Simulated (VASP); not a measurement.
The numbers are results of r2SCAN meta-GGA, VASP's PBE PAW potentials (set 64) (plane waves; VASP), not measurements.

VASP input:

POSCAR:
```
HgS
1
    0.0000000000     2.9686527444     2.9686527444
    2.9686527444     0.0000000000     2.9686527444
    2.9686527444     2.9686527444     0.0000000000
Hg S
1 1
Direct
  0.0000000000   0.0000000000   0.0000000000
  0.2500000000   0.2500000000   0.2500000000
```

### INCAR
```
SYSTEM  =  HgS
PREC  =  Accurate; ENCUT  =  520; LREAL  =  .False.
LASPH  =  .True.
EDIFF  =  1E-7; NELM  =  100; ALGO  =  Normal
LMAXMIX  =  6; LMIXTAU  =  .True.
ISMEAR  =  1; SIGMA  =  0.1
METAGGA  =  R2SCAN
ISIF  =  2
LWAVE  =  .False.; LCHARG  =  .False.
```

### KPOINTS
```
Automatic mesh
0
Gamma
11 11 11
0 0 0
```

POTCAR, in this order: Hg S (PBE.64 set). Program: vasp_std.

Unless said otherwise, spin-orbit coupling is left out, though it shifts the bands of the heavy elements here.

Question: Predict the energy per atom (σ→0), band gap (on the k-mesh).

Answer: 
```yaml
energy per atom (σ→0): -28.871 eV/atom
band gap (on the k-mesh): none (metal, semimetal or under 0.01 eV)
```

File OSZICAR:
```
...
DAV:  13    -0.577392013525E+02    0.23001E-02   -0.83261E-04  1456   0.312E-01    0.733E-02
DAV:  14    -0.577399657680E+02   -0.76442E-03   -0.31076E-05  1646   0.524E-02    0.641E-02
DAV:  15    -0.577398429830E+02    0.12279E-03   -0.73438E-07  1716   0.818E-03    0.676E-02
DAV:  16    -0.577421417170E+02   -0.22987E-02   -0.75626E-04  1456   0.267E-01    0.297E-02
DAV:  17    -0.577421711952E+02   -0.29478E-04   -0.56229E-05  1651   0.678E-02    0.304E-02
DAV:  18    -0.577421738874E+02   -0.26922E-05   -0.29076E-06  1481   0.191E-02    0.247E-02
DAV:  19    -0.577421739800E+02   -0.92571E-07   -0.16475E-07  1170   0.331E-03
   1 F= -.57742174E+02 E0= -.57742220E+02  d E =0.138269E-03
```

The compound is HgS in the zinc blende structure, metacinnabar; cinnabar is the stable form. It was relaxed first.
